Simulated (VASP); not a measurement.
Output of a VASP run:

**OSZICAR**
```
       N       E                     dE             d eps       ncg     rms          rms(c)
DAV:   1     0.974330474512E+02    0.97433E+02   -0.86548E+03   759   0.145E+03
DAV:   2     0.515051994030E+01   -0.92283E+02   -0.90484E+02   769   0.319E+02
DAV:   3    -0.165476325899E+01   -0.68053E+01   -0.67128E+01   939   0.846E+01
DAV:   4    -0.182683617741E+01   -0.17207E+00   -0.17203E+00   916   0.147E+01
DAV:   5    -0.183283159055E+01   -0.59954E-02   -0.59952E-02  1027   0.255E+00    0.333E+00
DAV:   6    -0.158710675906E+01    0.24572E+00   -0.29674E-01   914   0.248E+00    0.187E+00
DAV:   7    -0.152779262630E+01    0.59314E-01   -0.24431E-01   909   0.337E+00    0.472E-01
DAV:   8    -0.153053567613E+01   -0.27430E-02   -0.14788E-02   905   0.168E+00    0.179E-01
DAV:   9    -0.153090828101E+01   -0.37260E-03   -0.11406E-03   904   0.460E-01    0.278E-02
DAV:  10    -0.153091783631E+01   -0.95553E-05   -0.77594E-05   900   0.607E-02    0.102E-02
DAV:  11    -0.153092809124E+01   -0.10255E-04   -0.25837E-05   819   0.474E-02    0.620E-03
DAV:  12    -0.153092811742E+01   -0.26175E-07   -0.61358E-07   960   0.115E-02
   1 F= -.15309281E+01 E0= -.15310720E+01  d E =0.431710E-03
```

OUTCAR:
```
------------------------ aborting loop because EDIFF is reached ----------------------------------------
  FORCE on cell =-STRESS in cart. coord.  units (eV):
  Direction    XX          YY          ZZ          XY          YZ          ZX
  --------------------------------------------------------------------------------------
  Total        0.6473205      0.6473205      0.6473205      0.0000000      0.0000000      0.0000000
  in kB       13.8337877     13.8337877     13.8337877      0.0000000      0.0000000      0.0000000
  external PRESSURE =      13.8337877 kB  Pullay stress =       0.0000000 kB
  volume of cell :       74.97
      direct lattice vectors                 reciprocal lattice vectors
     0.000000000  3.346721786  3.346721786    -0.149399930  0.149399930  0.149399930
     3.346721786  0.000000000  3.346721786     0.149399930 -0.149399930  0.149399930
     3.346721786  3.346721786  0.000000000     0.149399930  0.149399930 -0.149399930
  FREE ENERGIE OF THE ION-ELECTRON SYSTEM (eV)
  ---------------------------------------------------
  free  energy   TOTEN  =        -1.5309281174 eV

  energy  without entropy=       -1.5313598269  energy(sigma->0) =       -1.53107202
```
(Selected blocks of OUTCAR.)

**POSCAR**
```
Mg2Sn
1
    0.0000000000     3.3467217865     3.3467217865
    3.3467217865     0.0000000000     3.3467217865
    3.3467217865     3.3467217865     0.0000000000
Mg Sn
2 1
Direct
  0.2500000000   0.2500000000   0.2500000000
  0.7500000000   0.7500000000   0.7500000000
  1.0000000000   0.0000000000   1.0000000000
```

### Question
Reconstruct the remaining input files.

### Answer
Several could match; the one computed here: the input of the run itself, optB86b-vdW, plane waves, VASP's PBE PAW potentials (set 64).

INCAR:
```
! general
SYSTEM   = Mg2Sn
PREC     = Accurate
ENCUT    = 520   ! plane-wave cut-off (eV)
LREAL    = F   ! projection in real space or not
LASPH    = T   ! aspherical one-centre terms

! electronic loop
EDIFF    = 1E-7
NELM     = 100   ! most electronic steps
ALGO     = Normal
LMAXMIX  = 4

! smearing
ISMEAR   = 1   ! Methfessel-Paxton
SIGMA    = 0.1

! functional
GGA      = MK
LUSE_VDW = T
AGGAC    = 0.0
PARAM1   = 0.1234
PARAM2   = 1.0

! ions
ISIF     = 2   ! forces and stress, cell fixed

! output
LWAVE    = F
LCHARG   = F
```

KPOINTS:
```
Regular mesh
0
G
8 8 8
```

POTCAR, in this order: Mg Sn_d (PBE.64 set). Program: vasp_std.

The compound is Mg2Sn in the antifluorite structure. This cell is one point of a volume scan, at 0.97 of the reference volume.
